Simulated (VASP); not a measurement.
# BClF₂: anharmonic free energy of a molecule in internal coordinates

BClF₂, molecule in box, 4 atoms in the cell. PBE, thermodynamic integration from a harmonic reference in internal coordinates; PAW potentials F, B, Cl (PBE set).

Temperature (K): 300; Time per coupling point (ps): 150; Force field (from an earlier run): trained on the fly.

## Input

INCAR.step1:
```
SYSTEM = BClF2
PREC = Normal ; ENCUT = 400
ISYM = 0 ; ISMEAR = 0
SIGMA = 0.05 ; LWAVE = .FALSE.
LCHARG = .FALSE. ; ML_LMLFF = .TRUE.
ML_MODE = run ; NWRITE = 0
IBRION = 0 ; ISIF = 2
TEBEG = 300 ; POTIM = 0.7
RANDOM_SEED = 848608 0 0 ; MDALGO = 1
ANDERSEN_PROB = 0.014 ; TILAMBDA = 0.019855
NSW = 214290 ; ML_OUTBLOCK = 10
```

INCAR.step2, as INCAR.step1 but for:
```
- RANDOM_SEED = 848608 0 0
- TILAMBDA = 0.019855
+ RANDOM_SEED = 561152 0 0
+ TILAMBDA = 0.101667
```

INCAR.step3 to INCAR.step8 change the same tags again: RANDOM_SEED = 985981 0 0, 406036 0 0, 220884 0 0, 503065 0 0, 964620 0 0, 796097 0 0; TILAMBDA = 0.237234, 0.408283, 0.591717, 0.762766, 0.898333, 0.980145.

KPOINTS:
```
k-points
0
Gamma
  1 1 1
```

ICONST:
```
R 1 3 3
R 2 3 3
R 3 4 3
A 2 3 1 3
A 2 3 4 3
A 1 3 4 3
T 2 1 4 3 3
```

POSCAR:
```
BClF2
   1.00000000000000
     8.5000000000000000    0.0000000000000000    0.0000000000000000
     0.0000000000000000    8.5000000000000000    0.0000000000000000
     0.0000000000000000    0.0000000000000000    7.5000000000000000
  F               B               Cl
     2     1     1
Direct
     0.5284421454678347    0.3779674537192810    0.4099001932365120
     0.3352274457557677    0.5647961455631267    0.4192261611204201
     0.4776628795210507    0.5167068210387510    0.4677879173933308
     0.5954792792553448    0.6332589796788428    0.6045390582497399
```

Commands (each step's output is kept before the next begins):
```
cat potpaw_PBE.64/F/POTCAR potpaw_PBE.64/B/POTCAR potpaw_PBE.64/Cl/POTCAR > POTCAR
cp ../ML_FF ML_FF
cp ../HESSEMAT HESSEMAT
cp ../POSCAR.min POSCAR
cp INCAR.step1 INCAR
mpirun -np 4 vasp_gam > vasp.out
cp ../POSCAR.min POSCAR
cp INCAR.step2 INCAR
mpirun -np 4 vasp_gam > vasp.out
cp ../POSCAR.min POSCAR
cp INCAR.step3 INCAR
mpirun -np 4 vasp_gam > vasp.out
cp ../POSCAR.min POSCAR
cp INCAR.step4 INCAR
mpirun -np 4 vasp_gam > vasp.out
cp ../POSCAR.min POSCAR
cp INCAR.step5 INCAR
mpirun -np 4 vasp_gam > vasp.out
cp ../POSCAR.min POSCAR
cp INCAR.step6 INCAR
mpirun -np 4 vasp_gam > vasp.out
cp ../POSCAR.min POSCAR
cp INCAR.step7 INCAR
mpirun -np 4 vasp_gam > vasp.out
cp ../POSCAR.min POSCAR
cp INCAR.step8 INCAR
mpirun -np 4 vasp_gam > vasp.out
```

## Result

- Anharmonic free energy (meV a molecule): 8.6
- Standard error (meV a molecule): 0.56

Integrand over the coupling parameter:

| Lambda | Weight | Integrand (meV/atom) | Standard error |
|---|---|---|---|
| 0.0199 | 0.0506 | 3.08 | 0.34 |
| 0.1017 | 0.1112 | 2.15 | 0.32 |
| 0.2372 | 0.1569 | 1.99 | 0.38 |
| 0.4083 | 0.1813 | 2.62 | 0.42 |
| 0.5917 | 0.1813 | 2.65 | 0.42 |
| 0.7628 | 0.1569 | 1.65 | 0.21 |
| 0.8983 | 0.1112 | 1.74 | 0.33 |
| 0.9801 | 0.0506 | 0.51 | 0.46 |

ICONST:
```
R 1 3 3
R 2 3 3
R 3 4 3
A 2 3 1 3
A 2 3 4 3
A 1 3 4 3
T 2 1 4 3 3
```

REPORT:
```
TILAMBDA =  0.98014500
                MDALGO =   1
         ANDERSEN_PROB =  0.01400000
               SCALING =       0
                 CNEXP =     9.000   14.000
           RANDOM_SEED =            796097                0                0

   original number of atomic DOF:          9
   number of independent constraints:      0
   number of active DOF:                   9

  Atomic velocities initialized by STEP_tb

========================================
         MD step No.      10
========================================

  >Thermodynamic Integration
              E(lambda=0)       E(lambda=1)         E(1)-E(0)
   e_ti>   -0.20795168E+02   -0.20796048E+02   -0.87935351E-03

  >Harmonic_coord
   hc> R          1.35134         1.32872
   hc> R          1.32194         1.32873
   hc> R          1.74910         1.74249
   hc> A          2.03498         2.07083
   hc> A          2.10641         2.10610
   hc> A          2.14087         2.10626
   hc> T          0.02653         0.00023

  >Energies
                    E_tot             E_pot             E_kin               EPS                ES
[... 17 lines left out ...]
              E(lambda=0)       E(lambda=1)         E(1)-E(0)
   e_ti>   -0.20807674E+02   -0.20780211E+02    0.27462860E-01

  >Harmonic_coord
   hc> R          1.33064         1.32872
   hc> R          1.32506         1.32873
   hc> R          1.72728         1.74249
   hc> A          2.09936         2.07083
   hc> A          2.10683         2.10610
   hc> A          2.07699         2.10626
   hc> T         -0.00297         0.00023

  >Energies
                    E_tot             E_pot             E_kin               EPS                ES
   e_b>   -0.20648067E+02   -0.20780211E+02    0.13214389E+00    0.00000000E+00    0.00000000E+00

  >Temperature
               T_sim     T_inst
   tmprt>    300.000    340.768

  >Thermostat, num. of collisions:                0

           RANDOM_SEED =            796097           285881                7
```

REPORT.step1:
```
TILAMBDA =  0.01985500
                MDALGO =   1
         ANDERSEN_PROB =  0.01400000
               SCALING =       0
                 CNEXP =     9.000   14.000
           RANDOM_SEED =            848608                0                0

   original number of atomic DOF:          9
   number of independent constraints:      0
   number of active DOF:                   9

  Atomic velocities initialized by STEP_tb

========================================
         MD step No.      10
========================================

  >Thermodynamic Integration
              E(lambda=0)       E(lambda=1)         E(1)-E(0)
   e_ti>   -0.20793806E+02   -0.20794622E+02   -0.81630859E-03

  >Harmonic_coord
   hc> R          1.32142         1.32872
   hc> R          1.35313         1.32873
   hc> R          1.74222         1.74249
   hc> A          2.04966         2.07083
   hc> A          2.11143         2.10610
   hc> A          2.11839         2.10626
   hc> T         -0.05292         0.00023

  >Energies
                    E_tot             E_pot             E_kin               EPS                ES
[... 17 lines left out ...]
              E(lambda=0)       E(lambda=1)         E(1)-E(0)
   e_ti>   -0.20778632E+02   -0.20755792E+02    0.22839645E-01

  >Harmonic_coord
   hc> R          1.30600         1.32872
   hc> R          1.32837         1.32873
   hc> R          1.78619         1.74249
   hc> A          2.07699         2.07083
   hc> A          2.05395         2.10610
   hc> A          2.15223         2.10626
   hc> T         -0.00233         0.00023

  >Energies
                    E_tot             E_pot             E_kin               EPS                ES
   e_b>   -0.20702379E+02   -0.20755792E+02    0.53413590E-01    0.00000000E+00    0.00000000E+00

  >Temperature
               T_sim     T_inst
   tmprt>    300.000    137.741

  >Thermostat, num. of collisions:                0

           RANDOM_SEED =            848608           285880                7
```

REPORT.step2:
```
TILAMBDA =  0.10166700
                MDALGO =   1
         ANDERSEN_PROB =  0.01400000
               SCALING =       0
                 CNEXP =     9.000   14.000
           RANDOM_SEED =            561152                0                0

   original number of atomic DOF:          9
   number of independent constraints:      0
   number of active DOF:                   9

  Atomic velocities initialized by STEP_tb

========================================
         MD step No.      10
========================================

  >Thermodynamic Integration
              E(lambda=0)       E(lambda=1)         E(1)-E(0)
   e_ti>   -0.20800257E+02   -0.20800158E+02    0.98439960E-04

  >Harmonic_coord
   hc> R          1.33858         1.32872
   hc> R          1.34111         1.32873
   hc> R          1.73267         1.74249
   hc> A          2.09159         2.07083
   hc> A          2.10981         2.10610
   hc> A          2.07943         2.10626
   hc> T         -0.04048         0.00023

  >Energies
                    E_tot             E_pot             E_kin               EPS                ES
[... 17 lines left out ...]
              E(lambda=0)       E(lambda=1)         E(1)-E(0)
   e_ti>   -0.20718957E+02   -0.20704320E+02    0.14637509E-01

  >Harmonic_coord
   hc> R          1.30557         1.32872
   hc> R          1.31525         1.32873
   hc> R          1.69362         1.74249
   hc> A          2.06629         2.07083
   hc> A          2.20985         2.10610
   hc> A          2.00671         2.10626
   hc> T         -0.01427         0.00023

  >Energies
                    E_tot             E_pot             E_kin               EPS                ES
   e_b>   -0.20606270E+02   -0.20704320E+02    0.98049929E-01    0.00000000E+00    0.00000000E+00

  >Temperature
               T_sim     T_inst
   tmprt>    300.000    252.848

  >Thermostat, num. of collisions:                0

           RANDOM_SEED =            561152           285880                7
```

REPORT.step3:
```
TILAMBDA =  0.23723400
                MDALGO =   1
         ANDERSEN_PROB =  0.01400000
               SCALING =       0
                 CNEXP =     9.000   14.000
           RANDOM_SEED =            985981                0                0

   original number of atomic DOF:          9
   number of independent constraints:      0
   number of active DOF:                   9

  Atomic velocities initialized by STEP_tb

========================================
         MD step No.      10
========================================

  >Thermodynamic Integration
              E(lambda=0)       E(lambda=1)         E(1)-E(0)
   e_ti>   -0.20756080E+02   -0.20756195E+02   -0.11508247E-03

  >Harmonic_coord
   hc> R          1.29876         1.32872
   hc> R          1.36576         1.32873
   hc> R          1.70779         1.74249
   hc> A          2.03241         2.07083
   hc> A          2.09284         2.10610
   hc> A          2.15664         2.10626
   hc> T         -0.03254         0.00023

  >Energies
                    E_tot             E_pot             E_kin               EPS                ES
[... 17 lines left out ...]
              E(lambda=0)       E(lambda=1)         E(1)-E(0)
   e_ti>   -0.20796339E+02   -0.20807747E+02   -0.11407980E-01

  >Harmonic_coord
   hc> R          1.30527         1.32872
   hc> R          1.31975         1.32873
   hc> R          1.75045         1.74249
   hc> A          2.07956         2.07083
   hc> A          2.11842         2.10610
   hc> A          2.08333         2.10626
   hc> T         -0.03616         0.00023

  >Energies
                    E_tot             E_pot             E_kin               EPS                ES
   e_b>   -0.20752510E+02   -0.20807747E+02    0.55237073E-01    0.00000000E+00    0.00000000E+00

  >Temperature
               T_sim     T_inst
   tmprt>    300.000    142.443

  >Thermostat, num. of collisions:                0

           RANDOM_SEED =            985981           285880                7
```

REPORT.step4:
```
TILAMBDA =  0.40828300
                MDALGO =   1
         ANDERSEN_PROB =  0.01400000
               SCALING =       0
                 CNEXP =     9.000   14.000
           RANDOM_SEED =            406036                0                0

   original number of atomic DOF:          9
   number of independent constraints:      0
   number of active DOF:                   9

  Atomic velocities initialized by STEP_tb

========================================
         MD step No.      10
========================================

  >Thermodynamic Integration
              E(lambda=0)       E(lambda=1)         E(1)-E(0)
   e_ti>   -0.20790026E+02   -0.20789029E+02    0.99640664E-03

  >Harmonic_coord
   hc> R          1.30281         1.32872
   hc> R          1.34039         1.32873
   hc> R          1.75015         1.74249
   hc> A          2.11669         2.07083
   hc> A          2.09916         2.10610
   hc> A          2.06664         2.10626
   hc> T         -0.02181         0.00023

  >Energies
                    E_tot             E_pot             E_kin               EPS                ES
[... 17 lines left out ...]
              E(lambda=0)       E(lambda=1)         E(1)-E(0)
   e_ti>   -0.20753601E+02   -0.20744013E+02    0.95871891E-02

  >Harmonic_coord
   hc> R          1.31483         1.32872
   hc> R          1.36145         1.32873
   hc> R          1.73295         1.74249
   hc> A          2.12455         2.07083
   hc> A          2.11500         2.10610
   hc> A          2.03764         2.10626
   hc> T          0.06287         0.00023

  >Energies
                    E_tot             E_pot             E_kin               EPS                ES
   e_b>   -0.20628163E+02   -0.20744013E+02    0.11584997E+00    0.00000000E+00    0.00000000E+00

  >Temperature
               T_sim     T_inst
   tmprt>    300.000    298.750

  >Thermostat, num. of collisions:                0

           RANDOM_SEED =            406036           285880                7
```

REPORT.step5:
```
TILAMBDA =  0.59171700
                MDALGO =   1
         ANDERSEN_PROB =  0.01400000
               SCALING =       0
                 CNEXP =     9.000   14.000
           RANDOM_SEED =            220884                0                0

   original number of atomic DOF:          9
   number of independent constraints:      0
   number of active DOF:                   9

  Atomic velocities initialized by STEP_tb

========================================
         MD step No.      10
========================================

  >Thermodynamic Integration
              E(lambda=0)       E(lambda=1)         E(1)-E(0)
   e_ti>   -0.20776159E+02   -0.20772432E+02    0.37271900E-02

  >Harmonic_coord
   hc> R          1.28499         1.32872
   hc> R          1.33317         1.32873
   hc> R          1.73746         1.74249
   hc> A          2.08819         2.07083
   hc> A          2.07960         2.10610
   hc> A          2.11528         2.10626
   hc> T         -0.00972         0.00023

  >Energies
                    E_tot             E_pot             E_kin               EPS                ES
[... 17 lines left out ...]
              E(lambda=0)       E(lambda=1)         E(1)-E(0)
   e_ti>   -0.20783373E+02   -0.20775774E+02    0.75989088E-02

  >Harmonic_coord
   hc> R          1.30970         1.32872
   hc> R          1.34729         1.32873
   hc> R          1.75560         1.74249
   hc> A          2.06523         2.07083
   hc> A          2.12174         2.10610
   hc> A          2.08945         2.10626
   hc> T          0.06960         0.00023

  >Energies
                    E_tot             E_pot             E_kin               EPS                ES
   e_b>   -0.20588285E+02   -0.20775774E+02    0.18748890E+00    0.00000000E+00    0.00000000E+00

  >Temperature
               T_sim     T_inst
   tmprt>    300.000    483.490

  >Thermostat, num. of collisions:                0

           RANDOM_SEED =            220884           285881                7
```

REPORT.step6:
```
TILAMBDA =  0.76276600
                MDALGO =   1
         ANDERSEN_PROB =  0.01400000
               SCALING =       0
                 CNEXP =     9.000   14.000
           RANDOM_SEED =            503065                0                0

   original number of atomic DOF:          9
   number of independent constraints:      0
   number of active DOF:                   9

  Atomic velocities initialized by STEP_tb

========================================
         MD step No.      10
========================================

  >Thermodynamic Integration
              E(lambda=0)       E(lambda=1)         E(1)-E(0)
   e_ti>   -0.20790766E+02   -0.20791565E+02   -0.79876801E-03

  >Harmonic_coord
   hc> R          1.32651         1.32872
   hc> R          1.35418         1.32873
   hc> R          1.72900         1.74249
   hc> A          2.03854         2.07083
   hc> A          2.13675         2.10610
   hc> A          2.10472         2.10626
   hc> T          0.04835         0.00023

  >Energies
                    E_tot             E_pot             E_kin               EPS                ES
[... 17 lines left out ...]
              E(lambda=0)       E(lambda=1)         E(1)-E(0)
   e_ti>   -0.20784612E+02   -0.20801357E+02   -0.16744443E-01

  >Harmonic_coord
   hc> R          1.32893         1.32872
   hc> R          1.32555         1.32873
   hc> R          1.77240         1.74249
   hc> A          2.07261         2.07083
   hc> A          2.03641         2.10610
   hc> A          2.17413         2.10626
   hc> T          0.00615         0.00023

  >Energies
                    E_tot             E_pot             E_kin               EPS                ES
   e_b>   -0.20642933E+02   -0.20801357E+02    0.15842370E+00    0.00000000E+00    0.00000000E+00

  >Temperature
               T_sim     T_inst
   tmprt>    300.000    408.538

  >Thermostat, num. of collisions:                0

           RANDOM_SEED =            503065           285880                7
```

REPORT.step7:
```
TILAMBDA =  0.89833300
                MDALGO =   1
         ANDERSEN_PROB =  0.01400000
               SCALING =       0
                 CNEXP =     9.000   14.000
           RANDOM_SEED =            964620                0                0

   original number of atomic DOF:          9
   number of independent constraints:      0
   number of active DOF:                   9

  Atomic velocities initialized by STEP_tb

========================================
         MD step No.      10
========================================

  >Thermodynamic Integration
              E(lambda=0)       E(lambda=1)         E(1)-E(0)
   e_ti>   -0.20768818E+02   -0.20768152E+02    0.66555848E-03

  >Harmonic_coord
   hc> R          1.33082         1.32872
   hc> R          1.30319         1.32873
   hc> R          1.78419         1.74249
   hc> A          2.09104         2.07083
   hc> A          2.10929         2.10610
   hc> A          2.07459         2.10626
   hc> T         -0.07458         0.00023

  >Energies
                    E_tot             E_pot             E_kin               EPS                ES
[... 17 lines left out ...]
              E(lambda=0)       E(lambda=1)         E(1)-E(0)
   e_ti>   -0.20786698E+02   -0.20777579E+02    0.91191014E-02

  >Harmonic_coord
   hc> R          1.33011         1.32872
   hc> R          1.33790         1.32873
   hc> R          1.72416         1.74249
   hc> A          2.05219         2.07083
   hc> A          2.03864         2.10610
   hc> A          2.19236         2.10626
   hc> T          0.00052         0.00023

  >Energies
                    E_tot             E_pot             E_kin               EPS                ES
   e_b>   -0.20701777E+02   -0.20777579E+02    0.75801944E-01    0.00000000E+00    0.00000000E+00

  >Temperature
               T_sim     T_inst
   tmprt>    300.000    195.475

  >Thermostat, num. of collisions:                0

           RANDOM_SEED =            964620           285880                7
```

Limits: ML_FF is the force field of an earlier training run on this subject; POSCAR.min is its relaxed minimum; HESSEMAT holds the Hessian at that minimum; forces come from a force field fitted to DFT on this subject alone; the box is small, so the result also holds how the molecule's energy changes with its orientation towards its periodic images, which isn't anharmonicity.

VASP 6.6.1 took 745 s on 4 cores (Intel Xeon Platinum 8488C (Sapphire Rapids)), a shared host.
